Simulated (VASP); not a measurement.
Calculation: PBEsol GGA, VASP's PBE PAW potentials (set 64) (plane waves; VASP).

A VASP calculation is set up with these files.

File KPOINTS:
```
Automatic mesh
0
Gamma
5 5 1
0 0 0
```

**INCAR**
```
SYSTEM = Y
PREC = Accurate
ENCUT = 300
EDIFF = 1E-6
NELM = 100
ALGO = Normal
LREAL = .FALSE.
LASPH = .TRUE.
ISMEAR = -1
SIGMA = 0.1
GGA = PS
LMAXMIX = 4
LWAVE = .FALSE.
LCHARG = .FALSE.
ISIF = 2
LDIPOL = .TRUE.
IDIPOL = 3
DIPOL = 0.5 0.5 0.5
```

**POSCAR**
```
Y
1
    6.4037530000     0.0000000000     0.0000000000
    3.2018760000     6.2471250000     0.0000000000
    0.0000000000     0.0000000000    29.8286810000
Y
10
Direct
  0.7496320000   0.1554980000   0.3687730000
  0.1881900000   0.6117160000   0.3979320000
  0.2934140000   0.0679330000   0.4270950000
  0.7319720000   0.5241510000   0.4562550000
  0.8371960000   0.9803690000   0.4854190000
  0.2757540000   0.4365870000   0.5145810000
  0.3809790000   0.8928050000   0.5437410000
  0.8195360000   0.3490220000   0.5729050000
  0.9247610000   0.8052400000   0.6020650000
  0.3633190000   0.2614580000   0.6312270000
```

POTCAR, in this order: Y_sv (PBE.64 set). Program: vasp_std.

The run wrote:

OUTCAR:
```
 ion  position               nearest neighbor table
   1  0.750  0.155  0.369-   4 3.64   5 3.65   2 3.67   2 3.67   3 3.68   3 3.68
   2  0.188  0.612  0.398-   5 3.64   6 3.65   1 3.67   1 3.67   3 3.67   3 3.67   4 3.68   4 3.68
  LATTYP: Found a base centered orthorhombic cell.
 ALAT       =     6.4037530000
 B/A-ratio  =     1.9510824356
 C/A-ratio  =     4.6579999260
 Subroutine PRICEL returns:
 Original cell was already a primitive cell.
 Subroutine GETGRP returns: Found  2 space group operations
The static configuration has the point symmetry C_1 .
 The point group associated with its full space group is S_2 .
The dynamic configuration has the point symmetry C_1 .
 Subroutine INISYM returns: Found  2 space group operations
 Subroutine IBZKPT returns following result:
 Found     13 irreducible k-points:

 Following reciprocal coordinates:
            Coordinates               Weight
  0.000000  0.000000  0.000000      1.000000
  0.200000  0.000000  0.000000      2.000000
  0.200000  0.200000  0.000000      2.000000
  0.400000  0.000000  0.000000      2.000000
  0.400000  0.400000  0.000000      2.000000
  0.000000  0.200000  0.000000      2.000000
...
```

OSZICAR:
```
       N       E                     dE             d eps       ncg     rms          rms(c)
DAV:   1     0.414947744338E+03    0.41495E+03   -0.43679E+04  2540   0.905E+02
DAV:   2     0.656673210389E+01   -0.40838E+03   -0.39634E+03  1958   0.246E+02
DAV:   3    -0.571199401589E+02   -0.63687E+02   -0.62310E+02  2632   0.524E+01
DAV:   4    -0.684081823070E+02   -0.11288E+02   -0.11099E+02  2960   0.231E+01
DAV:   5    -0.698396229912E+02   -0.14314E+01   -0.14272E+01  2664   0.676E+00    0.760E+01
DAV:   6    -0.646234405028E+02    0.52162E+01   -0.54057E+01  2280   0.166E+01    0.345E+01
DAV:   7    -0.657283697948E+02   -0.11049E+01   -0.65934E+01  2462   0.133E+01    0.385E+01
DAV:   8    -0.617288347529E+02    0.39995E+01   -0.17305E+01  2424   0.810E+00    0.902E+00
DAV:   9    -0.617185348754E+02    0.10300E-01   -0.49983E+00  2448   0.443E+00    0.487E+00
DAV:  10    -0.617615088542E+02   -0.42974E-01   -0.50441E-01  2320   0.151E+00    0.498E+00
DAV:  11    -0.617299139282E+02    0.31595E-01   -0.42878E-01  2216   0.196E+00    0.127E+00
DAV:  12    -0.617284118493E+02    0.15021E-02   -0.54804E-02  2320   0.544E-01    0.393E-01
DAV:  13    -0.617301671277E+02   -0.17553E-02   -0.50530E-03  2560   0.162E-01    0.277E-01
DAV:  14    -0.617317691853E+02   -0.16021E-02   -0.25444E-03  2384   0.134E-01    0.145E-01
DAV:  15    -0.617328977984E+02   -0.11286E-02   -0.66815E-04  2280   0.574E-02    0.737E-02
DAV:  16    -0.617338052829E+02   -0.90748E-03   -0.37213E-04  2456   0.360E-02    0.373E-02
DAV:  17    -0.617342452485E+02   -0.43997E-03   -0.21459E-04  2040   0.269E-02    0.293E-02
DAV:  18    -0.617345450359E+02   -0.29979E-03   -0.11719E-04  2080   0.172E-02    0.214E-02
DAV:  19    -0.617347917322E+02   -0.24670E-03   -0.79366E-05  1904   0.176E-02    0.100E-02
DAV:  20    -0.617349971777E+02   -0.20545E-03   -0.22861E-05  1728   0.780E-03    0.909E-03
DAV:  21    -0.617352566965E+02   -0.25952E-03   -0.30220E-05  1688   0.107E-02    0.443E-03
DAV:  22    -0.617353380951E+02   -0.81399E-04   -0.88712E-06  1672   0.530E-03    0.355E-03
DAV:  23    -0.617353958957E+02   -0.57801E-04   -0.42430E-06  1552   0.368E-03    0.187E-03
DAV:  24    -0.617354241700E+02   -0.28274E-04   -0.21885E-06  1440   0.171E-03    0.116E-03
DAV:  25    -0.617354404328E+02   -0.16263E-04   -0.16297E-06  1368   0.116E-03    0.525E-04
DAV:  26    -0.617354491346E+02   -0.87018E-05   -0.12562E-06  1304   0.786E-04    0.516E-04
DAV:  27    -0.617354519598E+02   -0.28252E-05   -0.96646E-07  1248   0.519E-04    0.193E-04
DAV:  28    -0.617354536579E+02   -0.16981E-05   -0.87834E-07  1232   0.430E-04    0.155E-04
DAV:  29    -0.617354541591E+02   -0.50126E-06   -0.73585E-07  1216   0.324E-04
   1 F= -.61735454E+02 E0= -.61354912E+02  d E =-.761085E+00
```

### OUTCAR
```
------------------------ aborting loop because EDIFF is reached ----------------------------------------
  FORCE on cell =-STRESS in cart. coord.  units (eV):
  Direction    XX          YY          ZZ          XY          YZ          ZX
  --------------------------------------------------------------------------------------
  Total      -12.8465554    -13.8479494     -9.5687626     -0.7855628     -0.6305773      0.1203496
  in kB      -17.2483858    -18.5929043    -12.8474680     -1.0547333     -0.8466426      0.1615869
  external PRESSURE =     -16.2295860 kB  Pullay stress =       0.0000000 kB
  volume of cell :     1193.30
      direct lattice vectors                 reciprocal lattice vectors
     6.403753000  0.000000000  0.000000000     0.156158428 -0.080036804  0.000000000
     3.201876000  6.247125000  0.000000000     0.000000000  0.160073634  0.000000000
     0.000000000  0.000000000 29.828681000     0.000000000  0.000000000  0.033524781
 POSITION                                       TOTAL-FORCE (eV/Angst)
 -----------------------------------------------------------------------------------
      5.29834      0.97142     11.00001         0.139879      0.092110      0.742396
      3.16376      3.82147     11.86979        -0.192999     -0.037335      0.452506
      2.09646      0.42439     12.73968        -0.053721      0.081517      0.154875
      6.36563      3.27444     13.60948         0.022464     -0.097192      0.007297
      8.50022      6.12449     14.47941         0.154207      0.041492     -0.134870
      3.16376      2.72741     15.34927        -0.154207     -0.041492      0.134870
      5.29835      5.57746     16.21908        -0.022464      0.097192     -0.007297
      6.36563      2.18038     17.08900         0.053721     -0.081517     -0.154875
      8.50022      5.03043     17.95880         0.192999      0.037335     -0.452506
      3.16376      1.63336     18.82867        -0.139879     -0.092110     -0.742396
 -----------------------------------------------------------------------------------
    total drift:                                0.012112      0.002369      0.260135
  FREE ENERGIE OF THE ION-ELECTRON SYSTEM (eV)
  ---------------------------------------------------
  free  energy   TOTEN  =       -61.7354541591 eV

  energy  without entropy=      -60.9743693960  energy(sigma->0) =      -61.35491178
```
(Selected blocks of OUTCAR.)

At this cut-off the stress carries a Pulay error, which pulls relaxed volumes low. The cell holds a wide vacuum, so values per volume refer to the whole cell.

The cell is a sheet with vacuum, built from a database entry that may be metastable or hypothetical.
